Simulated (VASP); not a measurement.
# CsCuBr2 (alpha-NaFeO2 type (invented)) (R-3m) in VASP: further runs

The runs below take CsCuBr2 (alpha-NaFeO2 type (invented)) through single point, relaxation of the atoms, with PBE.

Program: VASP 6.6.1. These are calculated values, not measurements. Logs are shortened: lines on timing, memory, paths and dates and some standing lists are left out, and cuts for length are marked.

## Step 1: The cell of the first run

It takes space group R-3m (No. 166, trigonal). Conventional cell: a = 4.293 Å, b = 4.293 Å, c = 22.912 Å, α = 90.00°, β = 90.00°, γ = 120.00°. Cs (site symmetry -3m) has 6 Br at 3.52 Å and 6 Cs at 4.29 Å and 6 Cu at 4.55 Å within 4.6 Å. Within 3.7 Å of Cu (site symmetry -3m) lie 6 Br at 2.81 Å. Br (site symmetry 3m) has 3 Cu at 2.81 Å and 3 Cs at 3.52 Å and 3 Br at 3.63 Å within 3.7 Å.

## Step 2: Single point, PBE (strain hydro of -0.005, then relaxed in part)

The input, INCAR:

```
SYSTEM = CsCuBr2
PREC = Accurate
ENCUT = 520
EDIFF = 1E-6
ISMEAR = 0
SIGMA = 0.01
LREAL = .FALSE.
LASPH = .TRUE.
NELM = 60
ALGO = Normal
ISIF = 2
LWAVE = .FALSE.
LCHARG = .TRUE.
GGA = PE
LELF = .TRUE.
LVHAR = .TRUE.
NBANDS = 25
```

The input, KPOINTS:

```
Automatic mesh
0
G
  6 6 6
  0 0 0
```

The input, POSCAR:

```
CsCuBr2
1.0
    2.1464746497      1.2392678903      7.6373224960
   -2.1464746497      1.2392678903      7.6373224960
    0.0000000000     -2.4785352601      7.6373225805
Cs Cu Br
1 1 2
Direct
    1.0000000000      0.0000000000      0.0000000000
    0.5000000000      0.5000000000      0.5000000000
    0.2244391471      0.2244391471      0.2244391471
    0.7755608529      0.7755608529      0.7755608529
```

Potentials or basis: VASP PAW PBE potentials, release 64 (Cs_sv, Cu, Br).

Command:

```console
cat potpaw_PBE.64/Cs_sv/POTCAR potpaw_PBE.64/Cu/POTCAR potpaw_PBE.64/Br/POTCAR > POTCAR
mpirun -np 1 vasp_std > vasp.out
```

OUTCAR:

```text
SYSTEM = CsCuBr2
   PREC = Accurate
   ENCUT = 520
   EDIFF = 1E-6
   ISMEAR = 0
   LREAL = .FALSE.
   LASPH = .TRUE.
   NELM = 60
   ISIF = 2
   GGA = PE

 ion  position               nearest neighbor table
   1  0.000  0.000  0.000-
   2  0.500  0.500  0.500-
   3  0.224  0.224  0.224-
   4  0.776  0.776  0.776-

  LATTYP: Found a trigonal (rhomboedric) cell.
 ALAT       =     8.0294354243
 COS(alpha) =     0.8570739130

  Lattice vectors:

 A1 = (   2.1464746497,   1.2392678903,   7.6373224960)
 A2 = (  -2.1464746497,   1.2392678903,   7.6373224960)
 A3 = (   0.0000000000,  -2.4785352601,   7.6373225805)

Analysis of symmetry for initial positions (statically):
=====================================================================
 Subroutine PRICEL returns:
 Original cell was already a primitive cell.

 Routine SETGRP: Setting up the symmetry group for a
 trigonal (rhombohedral) supercell.

 Subroutine GETGRP returns: Found 12 space group operations
 (whereof 12 operations were pure point group operations)
 out of a pool of 12 trial point group operations.

The static configuration has the point symmetry D_3d.

Analysis of symmetry for dynamics (positions and initial velocities):
=====================================================================
 Subroutine PRICEL returns:
 Original cell was already a primitive cell.

 Routine SETGRP: Setting up the symmetry group for a
 trigonal (rhombohedral) supercell.

 Subroutine GETGRP returns: Found 12 space group operations
 (whereof 12 operations were pure point group operations)
 out of a pool of 12 trial point group operations.

The dynamic configuration has the point symmetry D_3d.

 Subroutine INISYM returns: Found 12 space group operations
 (whereof 12 operations are pure point group operations),
 and found     1 'primitive' translations

----------------------------------------------------------------------------------------

                                     Primitive cell

  volume of cell :     121.8943

  direct lattice vectors                    reciprocal lattice vectors
     2.146474650  1.239267890  7.637322496     0.232940091  0.134488025  0.043645310
    -2.146474650  1.239267890  7.637322496    -0.232940091  0.134488025  0.043645310
     0.000000000 -2.478535260  7.637322581     0.000000000 -0.268976047  0.043645319

  length of vectors
     8.029435424  8.029435424  8.029435424     0.272494088  0.272494088  0.272494088
[... 77 lines left out ...]
   ISTART =      0    job   : 0-new  1-cont  2-samecut
   ICHARG =      2    charge: 1-file 2-atom 10-const
   ISPIN  =      1    spin polarized calculation?
   LNONCOLLINEAR =      F non collinear calculations
   LSORBIT =      F    spin-orbit coupling
   LASPH  =      T    aspherical Exc in radial PAW
   ENCUT  =  520.0 eV  38.22 Ry    6.18 a.u.  14.93 14.93 14.93*2*pi/ulx,y,z
   NELM   =     60;   NELMIN=  2; NELMDL= -5     # of ELM steps
   EDIFF  = 0.1E-05   stopping-criterion for ELM
   LREAL  =      F    real-space projection
[... 7 lines left out ...]
   TEBEG  =    0.0;   TEEND  =   0.0 temperature during run
   PSTRESS=    0.0 pullay stress
   NELECT =      34.0000    total number of electrons
   NUPDOWN=      -1.0000    fix difference up-down
   EMIN   =  10.00;   EMAX   =-10.00  energy-range for DOS
   EFERMI =   0.00;   METHOD = LEGACY
   ISMEAR =     0;   SIGMA  =   0.01  broadening in eV -4-tet -1-fermi 0-gaus
   EFERMI_NEDOS =   21; number of points for ismear=-14 and -15
   IALGO  =     38    algorithm
   IMIX   =      4    mixing-type and parameters
     AMIX     =   0.40;   BMIX     =  1.00
     AMIX_MAG =   1.60;   BMIX_MAG =  1.00
  volume/ion in A,a.u.               =      30.47       205.65
  Fermi-wavevector in a.u.,A,eV,Ry     =   1.069646  2.021338 15.567003  1.144142
  Thomas-Fermi vector in A             =   2.205332
   LORBIT       =      0    0 simple, 1 ext, 2 COOP (PROOUT), +10 PAW based schemes
   GGA     = PE    functional components
   LHFCALC =     F    Hartree Fock is set to
   AEXX    =    0.0000 exact exchange contribution
   IVDW    =     0    specifies the selected vdW correction
   LEPSILON=     F    determine dielectric tensor
   LRPA    =     F    only Hartree local field effects (RPA)
 non-spin polarized calculation
 Gauss-broadening in eV      SIGMA  =   0.01
  energy-cutoff  :      520.00
  volume of cell :      121.89
 maximum number of plane-waves:      3304
   NGX = 29   NGY = 29   NGZ = 29

 number of electron      33.9999993 magnetization

 Free energy of the ion-electron system (eV)
  ---------------------------------------------------
  ext. energy  EPLUGINS =         0.00000000
  ---------------------------------------------------
  free energy    TOTEN  =       -11.07821563 eV

  energy without entropy =      -11.07821563  energy(sigma->0) =      -11.07821563

 E-fermi :   2.5077     XC(G=0):  -8.6214

 val. band max:        2.4275534355   @ k =   0.5000   0.5000   0.5000
 cond. band min:       3.5440579981   @ k =   0.0000   0.0000   0.0000
 fundamental gap:      1.1165045626
 Fermi energy:         2.5077203308

 k-point     1 :       0.0000    0.0000    0.0000
  band No.  band energies     occupation
      1     -19.6694      2.00000
      2     -12.7041      2.00000
      3     -12.2910      2.00000
      4      -6.3488      2.00000
      5      -6.1597      2.00000
      6      -6.1597      2.00000
[... 661 lines left out ...]
     24       9.0315      0.00000
     25      10.3095      0.00000

 [... further k-points ...]

------------------------ aborting loop because EDIFF is reached ----------------------------------------

  FORCE on cell =-STRESS in cart. coord.  units (eV):
  Direction    XX          YY          ZZ          XY          YZ          ZX
  --------------------------------------------------------------------------------------
  -------------------------------------------------------------------------------------
  Total        0.3043945      0.3043945      0.3736059      0.0000000      0.0000000      0.0000000
  in kB        4.0009589      4.0009589      4.9106727      0.0000000      0.0000000      0.0000000
  external PRESSURE =       4.3041969 kB  Pullay stress =       0.0000000 kB

 VOLUME and BASIS-vectors are now :
 -----------------------------------------------------------------------------
  energy-cutoff  :      520.00
  volume of cell :      121.89
      direct lattice vectors                 reciprocal lattice vectors
     2.146474650  1.239267890  7.637322496     0.232940091  0.134488025  0.043645310
    -2.146474650  1.239267890  7.637322496    -0.232940091  0.134488025  0.043645310
     0.000000000 -2.478535260  7.637322581     0.000000000 -0.268976047  0.043645319

 POSITION                                       TOTAL-FORCE (eV/Angst)
 -----------------------------------------------------------------------------------
      0.00000      0.00000      0.00000         0.000000      0.000000      0.000000
      0.00000      0.00000     11.45598         0.000000      0.000000      0.000000
      0.00000      0.00000      5.14234         0.000000     -0.000000     -0.008429
      0.00000      0.00000     17.76963         0.000000      0.000000      0.008429
 -----------------------------------------------------------------------------------
    total drift:                               -0.000000     -0.000000     -0.000000

  FREE ENERGIE OF THE ION-ELECTRON SYSTEM (eV)
  ---------------------------------------------------
  free  energy   TOTEN  =       -11.0782156314 eV

  energy  without entropy=      -11.0782156314  energy(sigma->0) =      -11.07821563
```

OSZICAR:

```text
N       E                     dE             d eps       ncg     rms          rms(c)
DAV:   1     0.266556776751E+03    0.26656E+03   -0.14265E+04  1600   0.132E+03
DAV:   2     0.229584655296E+02   -0.24360E+03   -0.22650E+03  1701   0.280E+02
DAV:   3    -0.999933918793E+01   -0.32958E+02   -0.32324E+02  2179   0.110E+02
DAV:   4    -0.114608147277E+02   -0.14615E+01   -0.14570E+01  1976   0.229E+01
DAV:   5    -0.115094987441E+02   -0.48684E-01   -0.48649E-01  2144   0.451E+00    0.497E+00
DAV:   6    -0.111796524332E+02    0.32985E+00   -0.27627E+00  2144   0.234E+01    0.318E+00
DAV:   7    -0.110790076228E+02    0.10064E+00   -0.93119E-01  2160   0.164E+01    0.157E+00
DAV:   8    -0.110751978273E+02    0.38098E-02   -0.58314E-02  2604   0.183E+00    0.609E-01
DAV:   9    -0.110776426340E+02   -0.24448E-02   -0.21614E-02  2416   0.201E+00    0.195E-01
DAV:  10    -0.110777729491E+02   -0.13032E-03   -0.27423E-03  2423   0.809E-01    0.973E-02
DAV:  11    -0.110782014110E+02   -0.42846E-03   -0.10219E-03  2034   0.333E-01    0.332E-02
DAV:  12    -0.110782145932E+02   -0.13182E-04   -0.77263E-05  2149   0.544E-02    0.268E-02
DAV:  13    -0.110782152133E+02   -0.62014E-06   -0.23829E-05  2022   0.725E-02    0.438E-03
DAV:  14    -0.110782156314E+02   -0.41805E-06   -0.25731E-06  1815   0.129E-02
   1 F= -.11078216E+02 E0= -.11078216E+02  d E =-.641302E-32
```

stdout:

```text
POSCAR found type information on POSCAR CsCuBr
 POSCAR found :  3 types and       4 ions
 scaLAPACK will be used
 LDA part: xc-table for (Slater+PW92), standard interpolation
 POSCAR, INCAR and KPOINTS ok, starting setup
 FFT: planning ... GRIDC
 FFT: planning ... GRID_SOFT
 FFT: planning ... GRID
 WAVECAR not read
 entering main loop
```

Run time: 2.4 min. Hardware: 1 thread of Intel Xeon 6975P-C (Granite Rapids), shared host; peak memory 0.51 GiB.

What came out:

- Free energy: -11.0782 eV
- Pressure: 0.4 GPa
- Largest force: 0.008 eV/Å
- Band gap on the k mesh: 1.12 eV (least direct gap 1.17 eV)

Forces on the atoms (eV/Å):
```
Cs   0.000  0.000  0.000
Cu   0.000  0.000  0.000
Br   0.000  0.000 -0.008
Br   0.000  0.000  0.008
```

Levels at points of the mesh, in eV from the valence-band top:
```
           k point  band 13  band 14  band 15  band 16  band 17  band 18  band 19  band 20  band 21  band 22
(0.00, 0.00, 0.00)    -0.78    -0.78    -0.69    -0.05    -0.05     1.12     2.99     3.73     4.66     4.66
(0.50, 0.00, 0.00)    -0.78    -0.70    -0.67    -0.20    -0.05     2.58     3.05     4.01     5.69     5.88
(0.50, 0.50, 0.00)    -0.81    -0.70    -0.67    -0.29    -0.11     2.47     2.61     4.56     5.56     6.46
(0.50, 0.50, 0.50)    -0.78    -0.78    -0.69     0.00     0.00     2.16     2.48     3.29     4.77     4.77
```

Caveat: the cell differs from its parent crystal (strain hydro of -0.005, then relaxed in part); spin-orbit coupling is left out, which moves the levels of the heavy elements. A k mesh can miss the band edges.

## Step 3: Single point, PBE

This run uses another cell than the first one, of 32.16 Å³/atom.

The input, INCAR:

```
SYSTEM = CsCuBr2
PREC     = Accurate       ! precision mode
ENCUT    = 520            ! plane-wave cutoff, eV
EDIFF    = 1E-7           ! SCF threshold, eV
ISMEAR   = 0              ! smearing method
SIGMA    = 0.1            ! smearing width, eV
LREAL    = .False.        ! projectors in reciprocal space
LASPH    = .True.         ! aspherical terms in the spheres
NELM     = 80             ! most SCF steps
ALGO     = Normal         ! electronic algorithm
ISIF     = 2              ! what is computed and relaxed
LWAVE    = .False.        ! write WAVECAR
LCHARG   = .False.        ! write CHGCAR
GGA      = PE             ! functional
NBANDS   = 25             ! bands
```

The input, KPOINTS:

```
Automatic mesh
0
Gamma
  6 6 6
  0 0 0
```

The input, POSCAR:

```
CsCuBr2
1.0
    2.2486000000      1.2982300000      7.3438950000
   -2.2486000000      1.2982300000      7.3438950000
    0.0000000000     -2.5964590000      7.3438950000
Cs Cu Br
1 1 2
Direct
    1.0000000000      0.0000000000      0.0000000000
    0.5000000000      0.5000000000      0.5000000000
    0.2500000000      0.2500000000      0.2500000000
    0.7500000000      0.7500000000      0.7500000000
```

Potentials or basis: VASP PAW PBE potentials, release 64 (Cs_sv, Cu, Br).

Command:

```console
cat potpaw_PBE.64/Cs_sv/POTCAR potpaw_PBE.64/Cu/POTCAR potpaw_PBE.64/Br/POTCAR > POTCAR
mpirun -np 1 vasp_std > vasp.out
```

Wall time 2.7 min (1 thread of Intel Xeon 6975P-C (Granite Rapids), shared host); peak memory 0.53 GiB.

The run converged. Its results:

* Free energy: -9.7780 eV
* Pressure: 3.1 GPa
* Largest force: 2.100 eV/Å
* Band gap on the k mesh: 1.12 eV (least direct gap 1.28 eV)

Forces in eV/Å, atoms in the order of the input:
```
Cs   0.000  0.000  0.000
Cu   0.000  0.000  0.000
Br   0.000  0.000 -2.100
Br   0.000  0.000  2.100
```

Stress tensor (GPa, compression positive):
```
3.47 0.00 0.00
0.00 3.47 0.00
0.00 0.00 2.44
```

Levels at points of the mesh, in eV from the valence-band top:
```tsv
k point	band 13	band 14	band 15	band 16	band 17	band 18	band 19	band 20	band 21	band 22
(0.00, 0.00, 0.00)	-0.35	-0.34	-0.34	-0.16	-0.16	1.12	4.68	5.69	5.88	5.88
(0.50, 0.00, 0.00)	-0.38	-0.27	-0.26	-0.03	0.00	2.35	4.06	5.21	6.54	6.63
(0.50, 0.50, 0.00)	-0.40	-0.27	-0.26	-0.12	-0.09	2.03	4.10	4.82	6.45	6.93
(0.50, 0.50, 0.50)	-0.35	-0.34	-0.34	-0.05	-0.05	1.93	3.87	5.48	5.72	5.72
```

Caveat: the cell stands under pressure; spin-orbit coupling is left out, which moves the levels of the heavy elements; forces of over 1 eV/Å act on the atoms, so gaps and moduli don't describe the material at rest. A k mesh can miss the band edges.

[end of part 1 of 2]
